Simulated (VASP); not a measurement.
Computed with optB86b-vdW, VASP's PBE PAW potentials (set 64) (plane waves; VASP).

Input for VASP

### KPOINTS
```
k-points along high-symmetry lines
15
Line-mode
Reciprocal
  0.000000   0.000000   0.000000 ! GAMMA
  0.500000  -0.000000   0.500000 ! X

  0.500000  -0.000000   0.500000 ! X
  0.625000   0.250000   0.625000 ! U

  0.375000   0.375000   0.750000 ! K
  0.000000   0.000000   0.000000 ! GAMMA

  0.000000   0.000000   0.000000 ! GAMMA
  0.500000   0.500000   0.500000 ! L

  0.500000   0.500000   0.500000 ! L
  0.500000   0.250000   0.750000 ! W

  0.500000   0.250000   0.750000 ! W
  0.500000  -0.000000   0.500000 ! X
```

INCAR:
```
SIGMA=0.05
LORBIT=11
SYSTEM=MgSe
PREC=Accurate
PARAM1=0.1234
PARAM2=1.0
ENCUT=520   ! plane-wave cut-off (eV)
ICHARG=11   ! fixed density
ALGO=Normal   ! blocked Davidson
GGA=MK
ISMEAR=0   ! Gaussian
AGGAC=0.0
LASPH=.TRUE.
NELM=100   ! most electronic steps
LMAXMIX=4
LREAL=.FALSE.   ! projection in real space or not
LUSE_VDW=.TRUE.
LCHARG=.FALSE.
LWAVE=.FALSE.
EDIFF=1E-7
```

**POSCAR**
```
MgSe
1
   -0.0000000000     2.7367835738     2.7367835738
    2.7367835738    -0.0000000000     2.7367835738
    2.7367835738     2.7367835738     0.0000000000
Mg Se
1 1
Direct
  0.0000000000   0.0000000000   0.0000000000
  0.5000000000   0.5000000000   0.5000000000
```

POTCAR, in this order: Mg Se (PBE.64 set). Program: vasp_std. Read from the step before: CHGCAR.

The run wrote:

### OUTCAR
```
 ion  position               nearest neighbor table
   1  0.000  0.000  0.000-   2 2.74   2 2.74   2 2.74   2 2.74   2 2.74   2 2.74
   2  0.500  0.500  0.500-   1 2.74   1 2.74   1 2.74   1 2.74   1 2.74   1 2.74
  LATTYP: Found a face centered cubic cell.
 ALAT       =     5.4735671476
 Subroutine PRICEL returns:
 Original cell was already a primitive cell.
 Subroutine GETGRP returns: Found 48 space group operations
The static configuration has the point symmetry O_h .
The dynamic configuration has the point symmetry O_h .
 Subroutine INISYM returns: Found 48 space group operations
   k-points           NKPTS =     90   k-points in BZ     NKDIM =     90   number of bands    NBANDS=      8
   number of dos      NEDOS =    301   number of ions     NIONS =      2
   total plane-waves  NPLWV =  27000
   dimension x,y,z NGX =    30 NGY =   30 NGZ =   30
   dimension x,y,z NGXF=    60 NGYF=   60 NGZF=   60
   ions per type =               1   1
   PREC   = accura    normal or accurate (medium, high low for compatibility)
   ISTART =      0    job   : 0-new  1-cont  2-samecut
   ICHARG =     11    charge: 1-file 2-atom 10-const
   ISPIN  =      1    spin polarized calculation?
   LNONCOLLINEAR =      F non collinear calculations
   LSORBIT =      F    spin-orbit coupling
   INIWAV =      1    electr: 0-lowe 1-rand  2-diag
   ENCUT  =  520.0 eV  38.22 Ry    6.18 a.u.   7.20  7.20  7.20*2*pi/ulx,y,z
   NELM   =    100;   NELMIN=  2; NELMDL= -5     # of ELM steps
   EDIFF  = 0.1E-06   stopping-criterion for ELM
   LREAL  =      F    real-space projection
   NLSPLINE    = F    spline interpolate recip. space projectors
   LMAXMIX     =    4 max onsite mixed and CHGCAR
   VOSKOWN=      0    Vosko Wilk Nusair interpolation
   EDIFFG = 0.1E-05   stopping-criterion for IOM
   NSW    =      0    number of steps for IOM
   NBLOCK =      1;   KBLOCK =      1    inner block; outer block
   IBRION =     -1    ionic relax: 0-MD 1-quasi-New 2-CG
   NFREE  =      0    steps in history (QN), initial steepest desc. (CG)
   ISIF   =      2    stress and relaxation
   ISYM   =      2    0-nonsym 1-usesym 2-fastsym
   TEIN   =    0.0    initial temperature
   TEBEG  =    0.0;   TEEND  =   0.0 temperature during run
   SMASS  =  -3.00    Nose mass-parameter (am)
   PSTRESS=    0.0 pullay stress
   NELECT =       8.0000    total number of electrons
   EFERMI =   0.00;   METHOD = LEGACY
   ISMEAR =     0;   SIGMA  =   0.05  broadening in eV -4-tet -1-fermi 0-gaus
   IALGO  =     38    algorithm
   LDIAG  =      T    sub-space diagonalisation (order eigenvalues)
   IMIX   =      4    mixing-type and parameters
     AMIX     =   0.40;   BMIX     =  1.00
     AMIX_MAG =   1.60;   BMIX_MAG =  1.00
     AMIN     =   0.10
   GGA     = MK    functional components
   VOSKOWN =     0    Vosko Wilk Nusair interpolation
   LHFCALC =     F    Hartree Fock is set to
   LHFONE  =     F    Hartree Fock one center treatment
   AEXX    =    0.0000 exact exchange contribution
   LUSE_VDW   =     T    switch on vdW DFT
   IVDW    =     0    specifies the selected vdW correction
   LEPSILON=     F    determine dielectric tensor
   LRPA    =     F    only Hartree local field effects (RPA)
  energy-cutoff  :      520.00
  volume of cell :       41.00
      direct lattice vectors                 reciprocal lattice vectors
     0.000000000  2.736783574  2.736783574    -0.182696215  0.182696215  0.182696215
     2.736783574  0.000000000  2.736783574     0.182696215 -0.182696215  0.182696215
     2.736783574  2.736783574  0.000000000     0.182696215  0.182696215 -0.182696215
 k-point     1 :   0.0000 0.0000 0.0000  plane waves:    1067
 k-point     2 :   0.0357 0.0000 0.0357  plane waves:    1087
 k-point     3 :   0.0714 0.0000 0.0714  plane waves:    1099
 k-point     4 :   0.1071 0.0000 0.1071  plane waves:    1106
 k-point     5 :   0.1429 0.0000 0.1429  plane waves:    1110
 k-point     6 :   0.1786 0.0000 0.1786  plane waves:    1102
 k-point     7 :   0.2143 0.0000 0.2143  plane waves:    1106
 k-point     8 :   0.2500 0.0000 0.2500  plane waves:    1094
 k-point     9 :   0.2857 0.0000 0.2857  plane waves:    1094
...
```

**OSZICAR**
```
       N       E                     dE             d eps       ncg     rms          rms(c)
DAV:   1     0.255477256290E+02    0.25548E+02   -0.35392E+03  1464   0.795E+02
DAV:   2    -0.263251040139E+01   -0.28180E+02   -0.26800E+02  1888   0.959E+01
DAV:   3    -0.361088156535E+01   -0.97837E+00   -0.97837E+00  1720   0.237E+01
DAV:   4    -0.361411814469E+01   -0.32366E-02   -0.32366E-02  2376   0.157E+00
DAV:   5    -0.361412159021E+01   -0.34455E-05   -0.34455E-05  1848   0.353E-02
DAV:   6    -0.361412161747E+01   -0.27254E-07   -0.27254E-07  2296   0.224E-03
   1 F= -.36141216E+01 E0= -.36141216E+01  d E =-.304906E-15
```

**OUTCAR**
```
 val. band max:        3.0743880969   @ k =   0.0000   0.0000   0.0000

 cond. band min:       4.9084979297   @ k =   0.5000   0.0000   0.5000



 k-point     1 :       0.0000    0.0000    0.0000
  band No.  band energies     occupation
      1      -9.7941      2.00000
      2       3.0744      2.00000
      3       3.0744      2.00000
      4       3.0744      2.00000
      5       5.6465      0.00000
      6      10.5177      0.00000
      7      10.5177      0.00000
      8      10.5177      0.00000

 k-point     2 :       0.0357    0.0000    0.0357
  band No.  band energies     occupation
      1      -9.7797      2.00000
      2       2.9304      2.00000
      3       3.0428      2.00000
      4       3.0428      2.00000
      5       5.8110      0.00000
      6      10.4085      0.00000
      7      10.5770      0.00000
      8      10.5770      0.00000

 k-point     3 :       0.0714    0.0000    0.0714
  band No.  band energies     occupation
      1      -9.7369      2.00000
      2       2.5790      2.00000
      3       2.9520      2.00000
      4       2.9520      2.00000
      5       6.2199      0.00000
      6      10.1273      0.00000
      7      10.7493      0.00000
      8      10.7493      0.00000

 k-point     4 :       0.1071    0.0000    0.1071
  band No.  band energies     occupation
      1      -9.6669      2.00000
      2       2.1385      2.00000
      3       2.8130      2.00000
      4       2.8130      2.00000
      5       6.7385      0.00000
      6       9.7577      0.00000
      7      11.0195      0.00000
      8      11.0196      0.00000

 k-point     5 :       0.1429    0.0000    0.1429
  band No.  band energies     occupation
      1      -9.5717      2.00000
      2       1.6745      2.00000
      3       2.6402      2.00000
      4       2.6402      2.00000
      5       7.2532      0.00000
      6       9.3603      0.00000
      7      10.3401      0.00000
      8      11.3669      0.00000
...
```

The density is held fixed in this step, so its total energy and stress have no physical meaning.

The compound is MgSe in the rock salt structure. It was relaxed first.
